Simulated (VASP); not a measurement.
Level of theory: r2SCAN+rVV10 with spin-orbit coupling, VASP's PBE PAW potentials (set 64) (plane waves; VASP).

VASP ran on this input.

File KPOINTS:
```
Automatic mesh
0
Gamma
9 9 9
0 0 0
```

**POSCAR**
```
DyAu
1
    3.5569577050     0.0000000000     0.0000000000
   -0.0000000000     3.5569577050     0.0000000000
    0.0000000000    -0.0000000000     3.5569577050
Dy Au
1 1
Direct
  0.5000000000   0.5000000000   0.5000000000
  0.0000000000   0.0000000000   0.0000000000
```

### KPOINTS_OPT
```
k-points along high-symmetry lines
8
Line-mode
Reciprocal
  0.000000   0.000000   0.000000 ! GAMMA
  0.000000   0.500000   0.000000 ! X

  0.000000   0.500000   0.000000 ! X
  0.500000   0.500000   0.000000 ! M

  0.500000   0.500000   0.000000 ! M
  0.000000   0.000000   0.000000 ! GAMMA

  0.000000   0.000000   0.000000 ! GAMMA
  0.500000   0.500000   0.500000 ! R

  0.500000   0.500000   0.500000 ! R
  0.000000   0.500000   0.000000 ! X

  0.500000   0.500000   0.500000 ! R
  0.500000   0.500000   0.000000 ! M
```

**INCAR**
```
SYSTEM=DyAu
PREC=Accurate; ENCUT=400; LREAL=.FALSE.
LASPH=.TRUE.
EDIFF=1E-6; NELM=100; ALGO=Normal
LMAXMIX=6; LMIXTAU=.TRUE.
ISMEAR=0; SIGMA=0.05
METAGGA=R2SCAN; LUSE_VDW=.TRUE.; BPARAM=11.95
CPARAM=0.0093; GGA_COMPAT=.FALSE.
MAGMOM=0 0 0 0 0 0
LSORBIT=.TRUE.
LWAVE=.FALSE.; LCHARG=.FALSE.
```

POTCAR, in this order: Dy_3 Au (PBE.64 set). Program: vasp_ncl.

Output

File OUTCAR:
```
 ion  position               nearest neighbor table
   1  0.500  0.500  0.500-   2 3.08   2 3.08   2 3.08   2 3.08   2 3.08   2 3.08   2 3.08   2 3.08
  LATTYP: Found a simple cubic cell.
 ALAT       =     3.5569577050
 Subroutine PRICEL returns:
 Original cell was already a primitive cell.
 Subroutine GETGRP returns: Found 48 space group operations
The static configuration has the point symmetry O_h .
The dynamic configuration has the point symmetry O_h .
The overall configuration has the point symmetry O_h .
 Subroutine INISYM returns: Found 48 space group operations
 Subroutine IBZKPT returns following result:
 Found     35 irreducible k-points:

 Following reciprocal coordinates:
            Coordinates               Weight
  0.000000  0.000000  0.000000      1.000000
  0.111111  0.000000  0.000000      6.000000
  0.222222  0.000000  0.000000      6.000000
  0.333333  0.000000  0.000000      6.000000
  0.444444  0.000000  0.000000      6.000000
  0.111111  0.111111  0.000000     12.000000
  0.222222  0.111111  0.000000     24.000000
  0.333333  0.111111  0.000000     24.000000
  0.444444  0.111111  0.000000     24.000000
  0.222222  0.222222  0.000000     12.000000
  0.333333  0.222222  0.000000     24.000000
  0.444444  0.222222  0.000000     24.000000
  0.333333  0.333333  0.000000     12.000000
  0.444444  0.333333  0.000000     24.000000
  0.444444  0.444444  0.000000     12.000000
  0.111111  0.111111  0.111111      8.000000
  0.222222  0.111111  0.111111     24.000000
  0.333333  0.111111  0.111111     24.000000
  0.444444  0.111111  0.111111     24.000000
  0.222222  0.222222  0.111111     24.000000
  0.333333  0.222222  0.111111     48.000000
  0.444444  0.222222  0.111111     48.000000
  0.333333  0.333333  0.111111     24.000000
  0.444444  0.333333  0.111111     48.000000
...
```

File OSZICAR:
```
       N       E                     dE             d eps       ncg     rms          rms(c)
DAV:   1     0.326106011440E+02    0.32611E+02   -0.82432E+03  2008   0.114E+03
DAV:   2    -0.826001216393E+02   -0.11521E+03   -0.11145E+03  1968   0.363E+02
DAV:   3    -0.901654896185E+02   -0.75654E+01   -0.71497E+01  2668   0.671E+01
DAV:   4    -0.904246665674E+02   -0.25918E+00   -0.25682E+00  2440   0.132E+01
DAV:   5    -0.904312235735E+02   -0.65570E-02   -0.65540E-02  2432   0.218E+00    0.351E+01
DAV:   6    -0.846969755318E+02    0.57342E+01   -0.95185E+00  2008   0.293E+01    0.151E+01
DAV:   7    -0.844696907928E+02    0.22728E+00   -0.94946E-01  2392   0.114E+01    0.726E+00
DAV:   8    -0.845971573522E+02   -0.12747E+00   -0.19578E-01  2168   0.371E+00    0.391E+00
DAV:   9    -0.845938037509E+02    0.33536E-02   -0.23481E-02  2332   0.166E+00    0.131E+00
DAV:  10    -0.845928169506E+02    0.98680E-03   -0.25599E-02  2076   0.145E+00    0.542E-01
DAV:  11    -0.845928011616E+02    0.15789E-04   -0.41506E-03  2072   0.660E-01    0.127E-01
DAV:  12    -0.845925944169E+02    0.20674E-03   -0.15462E-03  2032   0.380E-01    0.139E-01
DAV:  13    -0.845932644443E+02   -0.67003E-03   -0.26219E-04  2064   0.160E-01    0.729E-02
DAV:  14    -0.845933037101E+02   -0.39266E-04   -0.11352E-04  2188   0.972E-02    0.152E-02
DAV:  15    -0.845933142700E+02   -0.10560E-04   -0.17817E-05  2148   0.389E-02    0.210E-02
DAV:  16    -0.845933148360E+02   -0.56604E-06   -0.97927E-07  1708   0.111E-02
   1 F= -.84593315E+02 E0= -.84592699E+02  d E =-.123123E-02  mag=     0.0000     0.0000     0.0000
       N       E                     dE             ncg
       N       E                     dE             ncg
```

OUTCAR:
```
------------------------ aborting loop because EDIFF is reached ----------------------------------------
  FORCE on cell =-STRESS in cart. coord.  units (eV):
  Direction    XX          YY          ZZ          XY          YZ          ZX
  --------------------------------------------------------------------------------------
  Total       -0.1548980     -0.1548980     -0.1548980      0.0000000     -0.0000000     -0.0000000
  in kB       -5.5146804     -5.5146804     -5.5146804      0.0000000     -0.0000000     -0.0000000
  external PRESSURE =      -5.5146804 kB  Pullay stress =       0.0000000 kB
  volume of cell :       45.00
      direct lattice vectors                 reciprocal lattice vectors
     3.556957705  0.000000000  0.000000000     0.281139132  0.000000000  0.000000000
     0.000000000  3.556957705  0.000000000     0.000000000  0.281139132  0.000000000
     0.000000000  0.000000000  3.556957705     0.000000000  0.000000000  0.281139132
 POSITION                                       TOTAL-FORCE (eV/Angst)
 -----------------------------------------------------------------------------------
      1.77848      1.77848      1.77848         0.000000      0.000000      0.000000
      0.00000      0.00000      0.00000         0.000000      0.000000      0.000000
 -----------------------------------------------------------------------------------
    total drift:                                0.000000     -0.000000     -0.000000
  FREE ENERGIE OF THE ION-ELECTRON SYSTEM (eV)
  ---------------------------------------------------
  free  energy   TOTEN  =       -84.5933148360 eV

  energy  without entropy=      -84.5920836028  energy(sigma->0) =      -84.59269922

 Ion:    1  E_soc:     -0.5162280

 Ion:    2  E_soc:     -0.6397166
```
(Selected blocks of OUTCAR.)

### OUTCAR
```
 val. band max:        6.1505302359   @ k =   0.4444   0.3333   0.2222

 cond. band min:       6.2114587245   @ k =   0.4444   0.4444   0.0000


 Fermi energy:         6.2001695316

 k-point     1 :       0.0000    0.0000    0.0000
  band No.  band energies     occupation
      1     -21.3563      1.00000
      2     -21.3563      1.00000
      3     -16.7503      1.00000
      4     -16.7503      1.00000
      5     -16.7503      1.00000
      6     -16.7503      1.00000
      7      -1.9082      1.00000
      8      -1.9082      1.00000
      9      -0.1439      1.00000
     10      -0.1439      1.00000
     11      -0.1439      1.00000
     12      -0.1439      1.00000
     13       1.4768      1.00000
     14       1.4768      1.00000
     15       1.4768      1.00000
     16       1.4768      1.00000
     17       2.1073      1.00000
     18       2.1073      1.00000
     19       7.4506      0.00000
     20       7.4506      0.00000
     21       7.4506      0.00000
     22       7.4506      0.00000
     23      11.1228      0.00000
     24      11.1228      0.00000
     25      11.3263      0.00000
     26      11.3263      0.00000
     27      11.3264      0.00000
     28      11.3267      0.00000

 k-point     2 :       0.1111    0.0000    0.0000
  band No.  band energies     occupation
      1     -21.3654      1.00000
      2     -21.3654      1.00000
      3     -16.7875      1.00000
      4     -16.7875      1.00000
      5     -16.7469      1.00000
      6     -16.7469      1.00000
      7      -1.6854      1.00000
      8      -1.6854      1.00000
      9      -0.1079      1.00000
     10      -0.1079      1.00000
     11      -0.0599      1.00000
     12      -0.0599      1.00000
     13       1.4835      1.00000
     14       1.4835      1.00000
     15       1.4981      1.00000
     16       1.4981      1.00000
     17       2.1022      1.00000
     18       2.1022      1.00000
     19       7.3391      0.00000
     20       7.3391      0.00000
...
```

The 4f electrons are frozen in the core of the lanthanide potential, so 4f levels and their magnetism are missing. DyAu is a metal in this run: bands 19 and 20 cross the Fermi level, and the printed band edges are only the highest filled and lowest empty levels on the mesh, not the edges of a gap.

The structure comes from a measured DyAu entry (Pm-3m) of the Crystallography Open Database, whose conditions weren't checked. It was relaxed first.
